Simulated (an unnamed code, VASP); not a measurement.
# Cross-check of Sc3B between VASP and the unnamed code, part 2 of 2

Wanted: the spread between two codes on one cell, functional and k mesh. The cell is generated by rule, not measured, and may not be a known phase. The cell is taken from a series of runs on this material, whose earlier steps may have relaxed, scaled, displaced or heated it; both programs get it as it stands.

VASP 6.6.1 and the unnamed code.

So far: The starting structure; the unnamed code: zone-centre phonons, PBEsol.

**3. VASP: zone-centre phonons, PBEsol**

Level of this step: PBEsol; plane waves and PAW (Sc_sv, B); invented cell (VASP).

The same cell, functional, mesh and smearing now go to VASP, with its own data sets.

Lines of VASP's logs that name or quote its potential files are left out.

INCAR

```
SYSTEM = Sc3B
PREC = Accurate
ENCUT = 500
EDIFF = 1E-08
NELM = 120
ISMEAR = 1
SIGMA = 0.15
LREAL = .FALSE.
ALGO = Normal
GGA = PS
NBANDS = 24
LASPH = .TRUE.
LORBIT = 11
LWAVE = .FALSE.
LCHARG = .FALSE.
ISIF = 2
IBRION = 8
GGA_COMPAT = .FALSE.
KPAR = 2
```

POSCAR

```
Sc3B
1.0
    4.0584555828      0.0000000000      0.0000000000
    0.0000000000      4.0584555828      0.0000000000
    0.0000000000      0.0000000000      4.0584555828
Sc B
3 1
Direct
    0.0000000000      0.5000000000      0.5000000000
    0.5000000000      0.0000000000      0.5000000000
    0.5000000000      0.5000000000      0.0000000000
    0.0000000000      0.0000000000      0.0000000000
```

KPOINTS

```
Automatic mesh
0
Gamma
10 10 10
0 0 0
```

The projector-augmented-wave data sets are Sc_sv and B (PBE family, release 64).

Launch:

```sh
> mpirun -np 2 vasp_std
```

Numbers of over 12 decimals in the logs are rounded to 6 here.

The program printed:

```text
[banner, memory and clock lines left out]
running    2 mpi-ranks, on    1 nodes
 distrk:  each k-point on    1 cores,    2 groups
 distr:  one band on    1 cores,    1 groups

 POSCAR found type information on POSCAR ScB
 POSCAR found :  2 types and       4 ions
|                                                                             |
|               ----> ADVICE to this user running VASP <----                  |
|                                                                             |
|     You enforced a specific xc type in the INCAR file but a different       |
|     [... a line on the potential file left out ...]
|     I HOPE YOU KNOW WHAT YOU ARE DOING!                                     |
|                                                                             |

 LDA part: xc-table for (Slater+PW92), standard interpolation
 POSCAR, INCAR and KPOINTS ok, starting setup
 FFT: planning ... GRIDC
 FFT: planning ... GRID_SOFT
 FFT: planning ... GRID
 WAVECAR not read
 entering main loop
       N       E                     dE             d eps       ncg     rms          rms(c)
DAV:   1     0.647059011010E+03    0.64706E+03   -0.16819E+04  2688   0.162E+03
DAV:   2     0.140052549707E+02   -0.63305E+03   -0.62594E+03  3592   0.696E+02
DAV:   3    -0.281046413100E+02   -0.42110E+02   -0.41399E+02  4384   0.231E+02
DAV:   4    -0.294214180531E+02   -0.13168E+01   -0.12941E+01  4464   0.385E+01
DAV:   5    -0.294452263204E+02   -0.23808E-01   -0.23710E-01  4440   0.624E+00    0.139E+01
DAV:   6    -0.263051846584E+02    0.31400E+01   -0.20342E+01  4224   0.310E+01    0.460E+00
DAV:   7    -0.260965028839E+02    0.20868E+00   -0.75256E-01  4144   0.589E+00    0.260E+00
DAV:   8    -0.260395315579E+02    0.56971E-01   -0.28897E-01  4008   0.337E+00    0.413E-01
DAV:   9    -0.260347760060E+02    0.47556E-02   -0.71216E-02  4336   0.118E+00    0.251E-01
DAV:  10    -0.260333156963E+02    0.14603E-02   -0.86199E-03  4472   0.676E-01    0.439E-02
DAV:  11    -0.260333463567E+02   -0.30660E-04   -0.31460E-04  4368   0.180E-01    0.206E-02
DAV:  12    -0.260333416845E+02    0.46721E-05   -0.69917E-05  4824   0.512E-02    0.659E-03
DAV:  13    -0.260333401480E+02    0.15365E-05   -0.39971E-06  4472   0.136E-02    0.302E-03
DAV:  14    -0.260333398932E+02    0.25474E-06   -0.17094E-06  3488   0.465E-03    0.286E-04
DAV:  15    -0.260333399170E+02   -0.23759E-07   -0.42487E-08  3512   0.179E-03    0.112E-04
DAV:  16    -0.260333399223E+02   -0.53433E-08   -0.23535E-09  2544   0.801E-04
   1 F= -.26033340E+02 E0= -.26031923E+02  d E =-.425051E-02
 Linear response reoptimize wavefunctions to high precision
DAV:   1    -0.260333399248E+02   -0.24424E-08   -0.99878E-10  2616   0.576E-04
DAV:   2    -0.260333399249E+02   -0.62755E-10   -0.56779E-10  2448   0.413E-04
 Linear response DOF=           3
 Linear response progress:
  Degree of freedom:   1/  3
       N       E                     dE             d eps       ncg     rms          rms(c)
RMM:   1    -0.757705955038E+00   -0.75771E+00   -0.66547E+01  6382   0.181E+02
RMM:   2    -0.756360896271E+00    0.13451E-02   -0.19412E-01  9623   0.398E+00    0.117E-01
RMM:   3    -0.756184821907E+00    0.17607E-03   -0.99783E-03 10454   0.807E-01    0.404E-02
RMM:   4    -0.755488433670E+00    0.69639E-03   -0.14808E-03 11285   0.244E-01    0.183E-02
RMM:   5    -0.755160819236E+00    0.32761E-03   -0.23873E-04 12349   0.760E-02    0.714E-03
RMM:   6    -0.755144462976E+00    0.16356E-04   -0.21738E-05 11959   0.294E-02    0.282E-03
RMM:   7    -0.755139964038E+00    0.44989E-05   -0.52534E-06 12794   0.941E-03    0.116E-03
RMM:   8    -0.755149470230E+00   -0.95062E-05   -0.16314E-06 11280   0.366E-03    0.593E-04
RMM:   9    -0.755162609117E+00   -0.13139E-04   -0.77245E-07 12494   0.213E-03    0.128E-04
RMM:  10    -0.755165554088E+00   -0.29450E-05   -0.32317E-07 11298   0.129E-03    0.385E-05
RMM:  11    -0.755167086297E+00   -0.15322E-05   -0.19837E-07 12535   0.916E-04    0.182E-05
RMM:  12    -0.755167110922E+00   -0.24625E-07   -0.12395E-07 11032   0.786E-04    0.114E-05
RMM:  13    -0.755167130388E+00   -0.19467E-07   -0.84550E-08 12153   0.708E-04    0.734E-06
RMM:  14    -0.755167265687E+00   -0.13530E-06   -0.43468E-08 11799   0.665E-04    0.201E-06
RMM:  15    -0.755167257488E+00    0.81990E-08   -0.42716E-08 12910   0.631E-04    0.310E-06
 first order change of Fermi-energy   0.23191E-04
 force on displaced ion       1 direction 1 : -12.562   0.000  -0.000
 Linear response progress:
  Degree of freedom:   2/  3
       N       E                     dE             d eps       ncg     rms          rms(c)
RMM:   1    -0.767567083305E+00   -0.76757E+00   -0.66929E+01 10861   0.180E+02
RMM:   2    -0.763382186588E+00    0.41849E-02   -0.19910E-01 16652   0.406E+00    0.105E-01
RMM:   3    -0.763820946671E+00   -0.43876E-03   -0.98174E-03 18322   0.791E-01    0.399E-02
RMM:   4    -0.763263433188E+00    0.55751E-03   -0.15024E-03 19534   0.234E-01    0.170E-02
RMM:   5    -0.763119546678E+00    0.14389E-03   -0.21667E-04 21956   0.770E-02    0.838E-03
RMM:   6    -0.763149855161E+00   -0.30308E-04   -0.33878E-05 20044   0.359E-02    0.232E-03
RMM:   7    -0.763160742527E+00   -0.10887E-04   -0.13272E-05 21249   0.119E-02    0.129E-03
RMM:   8    -0.763174962276E+00   -0.14220E-04   -0.49077E-06 20039   0.514E-03    0.637E-04
RMM:   9    -0.763189060136E+00   -0.14098E-04   -0.19694E-06 20317   0.309E-03    0.127E-04
RMM:  10    -0.763191663961E+00   -0.26038E-05    0.25218E-07 21628   0.177E-03    0.592E-05
RMM:  11    -0.763193149751E+00   -0.14858E-05    0.10082E-07 20505   0.118E-03    0.307E-05
RMM:  12    -0.763193565059E+00   -0.41531E-06   -0.16504E-07 18893   0.938E-04    0.159E-05
RMM:  13    -0.763193361617E+00    0.20344E-06   -0.18066E-07 20449   0.787E-04    0.112E-05
RMM:  14    -0.763193331142E+00    0.30475E-07   -0.98140E-08 19214   0.708E-04    0.400E-06
RMM:  15    -0.763193280234E+00    0.50908E-07   -0.57881E-08 21193   0.637E-04    0.297E-06
RMM:  16    -0.763193315309E+00   -0.35075E-07   -0.47662E-08 21386   0.597E-04    0.817E-07
RMM:  17    -0.763193314400E+00    0.90851E-09   -0.17958E-08 22999   0.562E-04    0.189E-06
 first order change of Fermi-energy   0.65174E-03
 force on displaced ion       1 direction 2 :   0.000  -3.914   0.000
 Linear response progress:
  Degree of freedom:   3/  3
       N       E                     dE             d eps       ncg     rms          rms(c)
RMM:   1    -0.378648924602E-01   -0.37865E-01    0.30234E-02 11207   0.946E-01
RMM:   2    -0.375209838060E-01    0.34391E-03   -0.15014E-03  9974   0.258E-01    0.735E-02
RMM:   3    -0.375783314437E-01   -0.57348E-04   -0.12987E-03 10347   0.179E-01    0.363E-02
RMM:   4    -0.377838481986E-01   -0.20552E-03   -0.27384E-04 10827   0.799E-02    0.132E-02
RMM:   5    -0.378355302771E-01   -0.51682E-04   -0.39911E-05 11193   0.475E-02    0.431E-03
RMM:   6    -0.378450020358E-01   -0.94718E-05   -0.65841E-06 11605   0.139E-02    0.188E-03
RMM:   7    -0.378375911353E-01    0.74109E-05   -0.99211E-07 10543   0.533E-03    0.790E-04
RMM:   8    -0.378336552788E-01    0.39359E-05   -0.29110E-07 12166   0.196E-03    0.340E-04
RMM:   9    -0.378338683306E-01   -0.21305E-06   -0.48913E-08 11679   0.134E-03    0.886E-05
RMM:  10    -0.378333428089E-01    0.52552E-06   -0.10791E-08 12146   0.381E-04    0.386E-05
RMM:  11    -0.378337512383E-01   -0.40843E-06   -0.57115E-09 11168   0.217E-04    0.125E-05
RMM:  12    -0.378336649764E-01    0.86262E-07   -0.44490E-09 11441   0.147E-04    0.481E-06
RMM:  13    -0.378337040531E-01   -0.39077E-07   -0.45014E-09 12129   0.125E-04    0.164E-06
RMM:  14    -0.378337096499E-01   -0.55968E-08   -0.43112E-09 11716   0.121E-04    0.593E-07
 first order change of Fermi-energy  -0.42206E-03
 force on displaced ion       4 direction 1 :  -1.257   0.000   0.000
 Linear response finished
```

From OUTCAR (step 3):

```text
ion  position               nearest neighbor table
   1  0.000  0.500  0.500-   2 2.87   3 2.87   3 2.87   2 2.87   2 2.87   3 2.87   3 2.87   2 2.87

  LATTYP: Found a simple cubic cell.
 ALAT       =     4.0584555828

 Subroutine GETGRP returns: Found 48 space group operations
 (whereof 48 operations were pure point group operations)

The static configuration has the point symmetry O_h .

 Found     56 irreducible k-points:

   k-points           NKPTS =     56   k-points in BZ     NKDIM =     56   number of bands    NBANDS=     24

   dimension x,y,z NGX =    30 NGY =   30 NGZ =   30
   dimension x,y,z NGXF=    60 NGYF=   60 NGZF=   60

   ENCUT  =  500.0 eV  36.75 Ry    6.06 a.u.   7.40  7.40  7.40*2*pi/ulx,y,z

   NELECT =      36.0000    total number of electrons

 k-points in reciprocal lattice and weights: Automatic mesh
   0.00000000  0.00000000  0.00000000       0.001
   0.10000000  0.00000000  0.00000000       0.006
   0.20000000  0.00000000  0.00000000       0.006
   0.30000000  0.00000000  0.00000000       0.006
   0.40000000  0.00000000  0.00000000       0.006
   0.50000000  0.00000000  0.00000000       0.003
   0.10000000  0.10000000  0.00000000       0.012
   0.20000000  0.10000000  0.00000000       0.024
   0.30000000  0.10000000  0.00000000       0.024
[...]
0.50000000  0.50000000  0.40000000       0.006
   0.50000000  0.50000000  0.50000000       0.001

 average (electrostatic) potential at core
       1 -45.0928       2 -45.0928       3 -45.0928       4 -27.4989

  Total        0.0625801      0.0625801      0.0625801      0.0000000      0.0000000     -0.0000000
  in kB        1.4999082      1.4999082      1.4999082      0.0000000      0.0000000     -0.0000000
  external PRESSURE =       1.4999082 kB  Pullay stress =       0.0000000 kB

  energy-cutoff  :      500.00
  volume of cell :       66.85
      direct lattice vectors                 reciprocal lattice vectors
     4.058455583  0.000000000  0.000000000     0.246399149  0.000000000  0.000000000
     0.000000000  4.058455583  0.000000000     0.000000000  0.246399149  0.000000000
     0.000000000  0.000000000  4.058455583     0.000000000  0.000000000  0.246399149

 POSITION                                       TOTAL-FORCE (eV/Angst)
 -----------------------------------------------------------------------------------
      0.00000      2.02923      2.02923         0.000000      0.000000      0.000000
      2.02923      0.00000      2.02923         0.000000      0.000000      0.000000
      2.02923      2.02923      0.00000         0.000000      0.000000      0.000000
      0.00000      0.00000      0.00000         0.000000      0.000000      0.000000
 -----------------------------------------------------------------------------------
    total drift:                                0.000000      0.000000     -0.000000

 Eigenvectors and eigenvalues of the dynamical matrix
 ----------------------------------------------------

   1 f  =   10.040583 THz    63.086841 2PiTHz  334.917782 cm-1    41.524494 meV
             X         Y         Z           dx          dy          dz
      0.000000  2.029228  2.029228    -0.786586   -0.094106    0.000000
      2.029228  0.000000  2.029228     0.315698    0.234472   -0.000000
      2.029228  2.029228  0.000000     0.315698   -0.094106    0.000000
      0.000000  0.000000  0.000000     0.316777   -0.094427   -0.000000

   2 f  =   10.040583 THz    63.086841 2PiTHz  334.917782 cm-1    41.524494 meV
             X         Y         Z           dx          dy          dz
      0.000000  2.029228  2.029228    -0.000000    0.000000   -0.329425
      2.029228  0.000000  2.029228     0.000000   -0.000000   -0.329425
      2.029228  2.029228  0.000000     0.000000    0.000000    0.820789
      0.000000  0.000000  0.000000     0.000000    0.000000   -0.330552

   3 f  =   10.040583 THz    63.086841 2PiTHz  334.917782 cm-1    41.524494 meV
             X         Y         Z           dx          dy          dz
      0.000000  2.029228  2.029228     0.234472   -0.315698   -0.000000
      2.029228  0.000000  2.029228    -0.094106    0.786586   -0.000000
      2.029228  2.029228  0.000000    -0.094106   -0.315698    0.000000
      0.000000  0.000000  0.000000    -0.094427   -0.316777   -0.000000

   4 f  =    4.614024 THz    28.990769 2PiTHz  153.907279 cm-1    19.082062 meV
             X         Y         Z           dx          dy          dz
      0.000000  2.029228  2.029228    -0.003171   -0.006492    0.287389
      2.029228  0.000000  2.029228     0.006847    0.003007    0.287389
      2.029228  2.029228  0.000000     0.006847   -0.006492   -0.133108
      0.000000  0.000000  0.000000    -0.021522    0.020405   -0.903339

   5 f  =    4.614024 THz    28.990769 2PiTHz  153.907279 cm-1    19.082062 meV
             X         Y         Z           dx          dy          dz
      0.000000  2.029228  2.029228    -0.091764   -0.208181   -0.009423
      2.029228  0.000000  2.029228     0.198124    0.096422   -0.009423
      2.029228  2.029228  0.000000     0.198124   -0.208181    0.004364
      0.000000  0.000000  0.000000    -0.622756    0.654369    0.029618

   6 f  =    4.614024 THz    28.990769 2PiTHz  153.907279 cm-1    19.082062 meV
             X         Y         Z           dx          dy          dz
      0.000000  2.029228  2.029228     0.096469   -0.198242    0.000484
      2.029228  0.000000  2.029228    -0.208282    0.091819    0.000484
      2.029228  2.029228  0.000000    -0.208282   -0.198242   -0.000224
      0.000000  0.000000  0.000000     0.654685    0.623126   -0.001522

   7 f  =    4.141505 THz    26.021843 2PiTHz  138.145737 cm-1    17.127881 meV
             X         Y         Z           dx          dy          dz
      0.000000  2.029228  2.029228    -0.000000   -0.502374    0.020142
      2.029228  0.000000  2.029228     0.497207    0.000000   -0.020142
      2.029228  2.029228  0.000000    -0.497207    0.502374    0.000000
      0.000000  0.000000  0.000000    -0.000000    0.000000    0.000000

   8 f  =    4.141505 THz    26.021843 2PiTHz  138.145737 cm-1    17.127881 meV
             X         Y         Z           dx          dy          dz
      0.000000  2.029228  2.029228    -0.000000   -0.296611    0.555175
      2.029228  0.000000  2.029228    -0.322184   -0.000000   -0.555175
      2.029228  2.029228  0.000000     0.322184    0.296611   -0.000000
      0.000000  0.000000  0.000000    -0.000000    0.000000    0.000000

   9 f  =    4.141505 THz    26.021843 2PiTHz  138.145737 cm-1    17.127881 meV
             X         Y         Z           dx          dy          dz
      0.000000  2.029228  2.029228    -0.000000   -0.399553   -0.437464
      2.029228  0.000000  2.029228    -0.385983   -0.000000    0.437464
      2.029228  2.029228  0.000000     0.385983    0.399553    0.000000
      0.000000  0.000000  0.000000    -0.000000   -0.000000    0.000000

  10 f/i=    0.003491 THz     0.021935 2PiTHz    0.116452 cm-1     0.014438 meV
             X         Y         Z           dx          dy          dz
      0.000000  2.029228  2.029228     0.285288    0.474300    0.048867
      2.029228  0.000000  2.029228     0.285394    0.474124    0.048867
      2.029228  2.029228  0.000000     0.285394    0.474300    0.048849
      0.000000  0.000000  0.000000     0.139553    0.231925    0.023895

  11 f/i=    0.003491 THz     0.021935 2PiTHz    0.116452 cm-1     0.014438 meV
             X         Y         Z           dx          dy          dz
      0.000000  2.029228  2.029228    -0.471188    0.272063    0.112234
      2.029228  0.000000  2.029228    -0.471363    0.271963    0.112234
      2.029228  2.029228  0.000000    -0.471363    0.272063    0.112192
      0.000000  0.000000  0.000000    -0.230489    0.133035    0.054881

  12 f/i=    0.003491 THz     0.021935 2PiTHz    0.116452 cm-1     0.014438 meV
             X         Y         Z           dx          dy          dz
      0.000000  2.029228  2.029228    -0.071843    0.099092   -0.542045
      2.029228  0.000000  2.029228    -0.071870    0.099055   -0.542045
      2.029228  2.029228  0.000000    -0.071870    0.099092   -0.541845
      0.000000  0.000000  0.000000    -0.035143    0.048454   -0.265052

 ELASTIC MODULI CONTR FROM IONIC RELAXATION (kBar)
 Direction    XX          YY          ZZ          XY          YZ          ZX
 --------------------------------------------------------------------------------
 XX           0.0000      0.0000      0.0000      0.0000      0.0000      0.0000
 YY           0.0000      0.0000      0.0000      0.0000      0.0000      0.0000
 ZZ           0.0000      0.0000      0.0000      0.0000      0.0000      0.0000
 XY           0.0000      0.0000      0.0000      0.0000      0.0000      0.0000
 YZ           0.0000      0.0000      0.0000      0.0000      0.0000      0.0000
 ZX           0.0000      0.0000      0.0000      0.0000      0.0000      0.0000
 --------------------------------------------------------------------------------
```

**4. Comparison**

Known differences besides the potentials themselves: the cutoff is 420 eV in the unnamed code and 500 eV in VASP; the unnamed code makes its cores anew for this functional, VASP keeps those of its PBE data sets. Total energies have different zeros and are not compared.

Compared:

```
                  quantity  unnamed  VASP  difference
optical mode 1 to 3 (cm⁻¹)   137.2  138.1     -0.70 %
optical mode 4 to 6 (cm⁻¹)   151.4  153.9     -1.64 %
optical mode 7 to 9 (cm⁻¹)   333.9  334.9     -0.32 %
```

Modes are paired by rising frequency, not by their patterns, so a pair may set unlike modes beside each other; they are those without the splitting of longitudinal modes.

**5. Outcome**

| Item | Value |
| --- | --- |
| r.m.s. difference of the optical zone-centre modes, each program's sorted by frequency (zone-centre phonons, PBEsol) | 1.7 cm⁻¹ |
| difference in optical mode 4 to 6 (zone-centre phonons, PBEsol) | -1.6 % |

In words: The r.m.s. difference of the optical zone-centre modes, each program's sorted by frequency is 1.7 cm⁻¹ (zone-centre phonons, PBEsol). Among the rows given in per cent, the largest difference of the zone-centre phonons, PBEsol pair is in optical mode 4 to 6, -1.6 %. How closely two codes agree says nothing of how well the functional describes the real material.

[Lines on the potential files, build, host, timing and source positions are cut from VASP's logs without a mark.]

[Logs are printed without paths, hosts, clocks, repeated set-up lines and the standing remarks that a program may print on its own settings, such as how far it seeks lower states.]

[Hosts, paths, dates, database ids (printed as entryN), source tags and the programs' standing remarks are cut or masked in the printed files.]

[VASP runs that did not converge can be left out without a line of their own.]
